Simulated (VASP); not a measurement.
# K3SeCl (P4/mmm) in VASP: single point with PBE

Aim: the single point of K3SeCl with PBE.

All numbers are computed with VASP 6.6.1; they aren't measurements. Logs are shortened: lines on timing, memory, paths and dates and some standing lists are left out, and cuts for length are marked.

### Step 1. The cell of the first run

The structure is tetragonal, space group P4/mmm (No. 123). Conventional cell: a = 6.191 Å, b = 6.191 Å, c = 6.160 Å, α = 90.00°, β = 90.00°, γ = 90.00°. Cl (site symmetry 4/mmm) is surrounded by 12 K at 4.37 to 4.38 Å. Se (site symmetry 4/mmm) has 6 K at 3.08 to 3.10 Å as nearest neighbours. Around K (site symmetry 4/mmm) lie 2 Se at 3.08 Å. K (site symmetry mmm) is surrounded by 2 Se at 3.10 Å.

The cell was built by a generator and needn't be a form met in nature.

### Step 2. Single point, PBE (strain zz of -0.005)

File INCAR:

```
PREC = Accurate ; ENCUT = 520
EDIFF = 1E-6 ; ISMEAR = 0
SIGMA = 0.01 ; LREAL = F
LASPH = T ; NELM = 80
ALGO = Normal ; ISIF = 2
LWAVE = F ; LCHARG = F
GGA = PE ; NBANDS = 28
```

File KPOINTS:

```
regular mesh
0
Gamma
  4 4 4
```

File POSCAR:

```
K3SeCl
1.0
    6.1907372348      0.0000000000      0.0000000000
    0.0000000000      6.1907372348      0.0000000000
    0.0000000000      0.0000000000      6.1597835486
Cl Se K
1 1 3
Direct
    0.0000000000      0.0000000000      0.0000000000
    0.5000000000      0.5000000000      0.5000000000
    0.5000000000      0.5000000000      0.0000000000
    0.5000000000      0.0000000000      0.5000000000
    0.0000000000      0.5000000000      0.5000000000
```

Potentials or basis: VASP PAW PBE potentials, release 64 (Cl, Se, K_sv).

Launch:

```bash
> cat potpaw_PBE.64/Cl/POTCAR potpaw_PBE.64/Se/POTCAR potpaw_PBE.64/K_sv/POTCAR > POTCAR
> mpirun -np 1 vasp_std > vasp.out
```

OUTCAR:

```text
PREC = Accurate
   ENCUT = 520
   EDIFF = 1E-6
   ISMEAR = 0
   LREAL = F
   LASPH = T
   NELM = 80
   ISIF = 2
   GGA = PE

 ion  position               nearest neighbor table
   1  0.000  0.000  0.000-
   2  0.500  0.500  0.500-   3 3.08   3 3.08   5 3.10   4 3.10   4 3.10   5 3.10
   3  0.500  0.500  0.000-   2 3.08   2 3.08
   4  0.500  0.000  0.500-   2 3.10   2 3.10
   5  0.000  0.500  0.500-   2 3.10   2 3.10

  LATTYP: Found a simple tetragonal cell.
 ALAT       =     6.1907372348
 C/A-ratio  =     0.9950000000

  Lattice vectors:

 A1 = (   6.1907372348,   0.0000000000,   0.0000000000)
 A2 = (   0.0000000000,   6.1907372348,   0.0000000000)
 A3 = (   0.0000000000,   0.0000000000,   6.1597835486)

Analysis of symmetry for initial positions (statically):
=====================================================================
 Subroutine PRICEL returns:
 Original cell was already a primitive cell.

 Routine SETGRP: Setting up the symmetry group for a
 simple tetragonal supercell.

 Subroutine GETGRP returns: Found 16 space group operations
 (whereof 16 operations were pure point group operations)
 out of a pool of 16 trial point group operations.

The static configuration has the point symmetry D_4h.

Analysis of symmetry for dynamics (positions and initial velocities):
=====================================================================
 Subroutine PRICEL returns:
 Original cell was already a primitive cell.

 Routine SETGRP: Setting up the symmetry group for a
 simple tetragonal supercell.

 Subroutine GETGRP returns: Found 16 space group operations
 (whereof 16 operations were pure point group operations)
 out of a pool of 16 trial point group operations.

The dynamic configuration has the point symmetry D_4h.

 Subroutine INISYM returns: Found 16 space group operations
 (whereof 16 operations are pure point group operations),
 and found     1 'primitive' translations

----------------------------------------------------------------------------------------

                                     Primitive cell

  volume of cell :     236.0751

  direct lattice vectors                    reciprocal lattice vectors
     6.190737235  0.000000000  0.000000000     0.161531650  0.000000000  0.000000000
     0.000000000  6.190737235  0.000000000     0.000000000  0.161531650  0.000000000
     0.000000000  0.000000000  6.159783549     0.000000000  0.000000000  0.162343367

  length of vectors
     6.190737235  6.190737235  6.159783549     0.161531650  0.161531650  0.162343367

  position of ions in fractional coordinates (direct lattice)
     0.000000000  0.000000000  0.000000000
     0.500000000  0.500000000  0.500000000
     0.500000000  0.500000000  0.000000000
     0.500000000  0.000000000  0.500000000
     0.000000000  0.500000000  0.500000000

  ion indices of the primitive-cell ions
   primitive index   ion index
                 1           1
                 2           2
                 3           3
                 4           4
                 5           5

----------------------------------------------------------------------------------------

 KPOINTS: regular mesh

Automatic generation of k-mesh.
 Grid dimensions read from file:
 generate k-points for:    4    4    4

 Generating k-lattice:

  Cartesian coordinates                     Fractional coordinates (reciprocal lattice)
     0.040382912  0.000000000  0.000000000     0.250000000  0.000000000  0.000000000
     0.000000000  0.040382912  0.000000000     0.000000000  0.250000000  0.000000000
     0.000000000  0.000000000  0.040585842     0.000000000  0.000000000  0.250000000

  Length of vectors
     0.040382912  0.040382912  0.040585842

  Shift w.r.t. Gamma in fractional coordinates (k-lattice)
     0.000000000  0.000000000  0.000000000

 Subroutine IBZKPT returns following result:
 ===========================================

 Found     18 irreducible k-points:

 Following reciprocal coordinates:
            Coordinates               Weight
  0.000000  0.000000  0.000000      1.000000
  0.250000  0.000000  0.000000      4.000000
  0.500000  0.000000  0.000000      2.000000
  0.250000  0.250000  0.000000      4.000000
  0.500000  0.250000  0.000000      4.000000
  0.500000  0.500000  0.000000      1.000000
[... 10 lines left out ...]
  0.500000  0.250000  0.500000      4.000000
  0.500000  0.500000  0.500000      1.000000
   k-points           NKPTS =     18   k-points in BZ     NKDIM =     18   number of bands    NBANDS=     28
   number of dos      NEDOS =    301   number of ions     NIONS =      5
   total plane-waves  NPLWV = 110592
   dimension x,y,z NGX =    48 NGY =   48 NGZ =   48
   dimension x,y,z NGXF=    96 NGYF=   96 NGZF=   96
   ions per type =               1   1   3
   NGX,Y,Z   is equivalent  to a cutoff of  12.89, 12.89, 12.95 a.u.
   NGXF,Y,Z  is equivalent  to a cutoff of  25.78, 25.78, 25.91 a.u.
 SYSTEM =  unknown system
   PREC   = accura    normal or accurate (medium, high low for compatibility)
   ISTART =      0    job   : 0-new  1-cont  2-samecut
   ICHARG =      2    charge: 1-file 2-atom 10-const
   ISPIN  =      1    spin polarized calculation?
   LNONCOLLINEAR =      F non collinear calculations
   LSORBIT =      F    spin-orbit coupling
   LASPH  =      T    aspherical Exc in radial PAW
   ENCUT  =  520.0 eV  38.22 Ry    6.18 a.u.  11.51 11.51 11.45*2*pi/ulx,y,z
   NELM   =     80;   NELMIN=  2; NELMDL= -5     # of ELM steps
   EDIFF  = 0.1E-05   stopping-criterion for ELM
   LREAL  =      F    real-space projection
   EDIFFG = 0.1E-04   stopping-criterion for IOM
   NSW    =      0    number of steps for IOM
   IBRION =     -1    ionic relax: 0-MD 1-quasi-New 2-CG
   NFREE  =      0    steps in history (QN), initial steepest desc. (CG)
   ISIF   =      2    stress and relaxation
   ISYM   =      2    0-nonsym 1-usesym 2-fastsym
   POTIM  = 0.5000    time-step for ionic-motion
   TEBEG  =    0.0;   TEEND  =   0.0 temperature during run
   PSTRESS=    0.0 pullay stress
   NELECT =      40.0000    total number of electrons
   NUPDOWN=      -1.0000    fix difference up-down
   EMIN   =  10.00;   EMAX   =-10.00  energy-range for DOS
   EFERMI =   0.00;   METHOD = LEGACY
   ISMEAR =     0;   SIGMA  =   0.01  broadening in eV -4-tet -1-fermi 0-gaus
   EFERMI_NEDOS =   21; number of points for ismear=-14 and -15
   IALGO  =     38    algorithm
   IMIX   =      4    mixing-type and parameters
     AMIX     =   0.40;   BMIX     =  1.00
     AMIX_MAG =   1.60;   BMIX_MAG =  1.00
  volume/ion in A,a.u.               =      47.22       318.62
  Fermi-wavevector in a.u.,A,eV,Ry     =   0.905895  1.711894 11.165575  0.820647
  Thomas-Fermi vector in A             =   2.029518
   LORBIT       =      0    0 simple, 1 ext, 2 COOP (PROOUT), +10 PAW based schemes
   GGA     = PE    functional components
   LHFCALC =     F    Hartree Fock is set to
   AEXX    =    0.0000 exact exchange contribution
   IVDW    =     0    specifies the selected vdW correction
   LEPSILON=     F    determine dielectric tensor
   LRPA    =     F    only Hartree local field effects (RPA)
 non-spin polarized calculation
 Gauss-broadening in eV      SIGMA  =   0.01
  energy-cutoff  :      520.00
  volume of cell :      236.08
 maximum number of plane-waves:      6414
 NGX is ok and might be reduce to    48
   NGX = 23   NGY = 23   NGZ = 23

 number of electron      40.0000014 magnetization

 Free energy of the ion-electron system (eV)
  ---------------------------------------------------
  ext. energy  EPLUGINS =         0.00000000
  ---------------------------------------------------
  free energy    TOTEN  =       -14.56245658 eV

  energy without entropy =      -14.56245658  energy(sigma->0) =      -14.56245658

 E-fermi :  -1.0604     XC(G=0):  -6.1259

 val. band max:       -1.1733082711   @ k =   0.0000   0.0000   0.0000
 cond. band min:       0.6434445195   @ k =   0.0000   0.0000   0.0000
 fundamental gap:      1.8167527906
 Fermi energy:        -1.0604423966

 k-point     1 :       0.0000    0.0000    0.0000
  band No.  band energies     occupation
      1     -31.0080      2.00000
      2     -30.9992      2.00000
      3     -30.9794      2.00000
      4     -14.5856      2.00000
      5     -14.5796      2.00000
      6     -14.5796      2.00000
[... 20 lines left out ...]
     27       5.6722      0.00000
     28       5.6812      0.00000

 k-point     2 :       0.2500    0.0000    0.0000
  band No.  band energies     occupation
      1     -31.0065      2.00000
      2     -31.0003      2.00000
      3     -30.9796      2.00000
      4     -14.5797      2.00000
      5     -14.5783      2.00000
      6     -14.5726      2.00000
[... 20 lines left out ...]
     27       4.9266      0.00000
     28       5.6052      0.00000

 k-point     3 :       0.5000    0.0000    0.0000
  band No.  band energies     occupation
      1     -31.0037      2.00000
      2     -31.0029      2.00000
      3     -30.9798      2.00000
      4     -14.5736      2.00000
      5     -14.5709      2.00000
      6     -14.5627      2.00000
[... 20 lines left out ...]
     27       4.8931      0.00000
     28       4.9581      0.00000

 k-point     4 :       0.2500    0.2500    0.0000
  band No.  band energies     occupation
      1     -31.0055      2.00000
      2     -31.0010      2.00000
      3     -30.9799      2.00000
      4     -14.5939      2.00000
      5     -14.5746      2.00000
      6     -14.5588      2.00000
[... 20 lines left out ...]
     27       4.5397      0.00000
     28       5.2493      0.00000

 k-point     5 :       0.5000    0.2500    0.0000
  band No.  band energies     occupation
      1     -31.0033      2.00000
      2     -31.0029      2.00000
      3     -30.9802      2.00000
      4     -14.5963      2.00000
      5     -14.5668      2.00000
      6     -14.5655      2.00000
[... 20 lines left out ...]
     27       4.4199      0.00000
     28       5.0048      0.00000

 k-point     6 :       0.5000    0.5000    0.0000
  band No.  band energies     occupation
      1     -31.0029      2.00000
      2     -31.0029      2.00000
      3     -30.9805      2.00000
      4     -14.6082      2.00000
      5     -14.5983      2.00000
      6     -14.5625      2.00000
[... 277 lines left out ...]
      5     -14.5948      2.00000
      6     -14.5644      2.00000
[... 20 lines left out ...]
     27       5.0379      0.00000
     28       5.0649      0.00000

 k-point    16 :       0.2500    0.2500    0.5000
  band No.  band energies     occupation
      1     -31.0048      2.00000
      2     -31.0010      2.00000
      3     -30.9804      2.00000
      4     -14.6155      2.00000
      5     -14.5918      2.00000
      6     -14.5804      2.00000
[... 20 lines left out ...]
     27       4.7469      0.00000
     28       4.7671      0.00000

 k-point    17 :       0.5000    0.2500    0.5000
  band No.  band energies     occupation
      1     -31.0029      2.00000
      2     -31.0029      2.00000
      3     -30.9804      2.00000
      4     -14.6574      2.00000
      5     -14.5977      2.00000
      6     -14.5893      2.00000
[... 20 lines left out ...]
     27       4.3786      0.00000
     28       5.2047      0.00000

 k-point    18 :       0.5000    0.5000    0.5000
  band No.  band energies     occupation
      1     -31.0029      2.00000
      2     -31.0029      2.00000
      3     -30.9804      2.00000
      4     -14.7052      2.00000
      5     -14.6005      2.00000
      6     -14.5939      2.00000
[... 20 lines left out ...]
     27       3.6889      0.00000
     28       5.4690      0.00000

------------------------ aborting loop because EDIFF is reached ----------------------------------------

  FORCE on cell =-STRESS in cart. coord.  units (eV):
  Direction    XX          YY          ZZ          XY          YZ          ZX
  --------------------------------------------------------------------------------------
  -------------------------------------------------------------------------------------
  Total        0.0358282      0.0358282      0.2481014      0.0000000     -0.0000000     -0.0000000
  in kB        0.2431561      0.2431561      1.6837964      0.0000000     -0.0000000     -0.0000000
  external PRESSURE =       0.7233695 kB  Pullay stress =       0.0000000 kB

 VOLUME and BASIS-vectors are now :
 -----------------------------------------------------------------------------
  energy-cutoff  :      520.00
  volume of cell :      236.08
      direct lattice vectors                 reciprocal lattice vectors
     6.190737235  0.000000000  0.000000000     0.161531650  0.000000000  0.000000000
     0.000000000  6.190737235  0.000000000     0.000000000  0.161531650  0.000000000
     0.000000000  0.000000000  6.159783549     0.000000000  0.000000000  0.162343367

 POSITION                                       TOTAL-FORCE (eV/Angst)
 -----------------------------------------------------------------------------------
      0.00000      0.00000      0.00000         0.000000      0.000000      0.000000
      3.09537      3.09537      3.07989         0.000000      0.000000      0.000000
      3.09537      3.09537      0.00000         0.000000      0.000000      0.000000
      3.09537      0.00000      3.07989         0.000000      0.000000      0.000000
      0.00000      3.09537      3.07989         0.000000      0.000000      0.000000
 -----------------------------------------------------------------------------------
    total drift:                                0.000000      0.000000     -0.000000

  FREE ENERGIE OF THE ION-ELECTRON SYSTEM (eV)
  ---------------------------------------------------
  free  energy   TOTEN  =       -14.5624565756 eV

  energy  without entropy=      -14.5624565756  energy(sigma->0) =      -14.56245658
```

It took 80 s on 1 thread of Intel Xeon Platinum 8488C (Sapphire Rapids), shared host; peak memory 0.36 GiB.

What came out:

| Property | Result |
| --- | --- |
| Free energy | -14.5625 eV |
| Pressure | 0.1 GPa |
| Band gap on the k mesh | 1.82 eV, direct |

Stress tensor (GPa, compression positive):
```
0.02 0.00 0.00
0.00 0.02 0.00
0.00 0.00 0.17
```

Levels at points of the mesh, in eV from the valence-band top:
```tsv
k point	band 16	band 17	band 18	band 19	band 20	band 21	band 22	band 23	band 24	band 25
(0.00, 0.00, 0.00)	-1.48	-1.48	-0.01	-0.01	0.00	1.82	4.12	4.14	4.82	4.83
(0.50, 0.00, 0.00)	-1.48	-1.47	-0.72	-0.09	-0.07	3.27	3.28	4.92	5.11	5.13
(0.50, 0.50, 0.00)	-1.61	-1.47	-0.66	-0.66	-0.12	3.75	4.18	4.43	4.43	5.17
(0.00, 0.00, 0.50)	-1.48	-1.48	-0.72	-0.09	-0.09	3.28	3.28	4.92	5.11	5.13
(0.50, 0.00, 0.50)	-1.60	-1.48	-0.67	-0.66	-0.14	3.75	4.18	4.43	4.45	5.15
(0.50, 0.50, 0.50)	-1.53	-1.53	-0.78	-0.78	-0.78	4.67	4.75	4.75	4.77	4.85
```

A k mesh can miss the band edges.
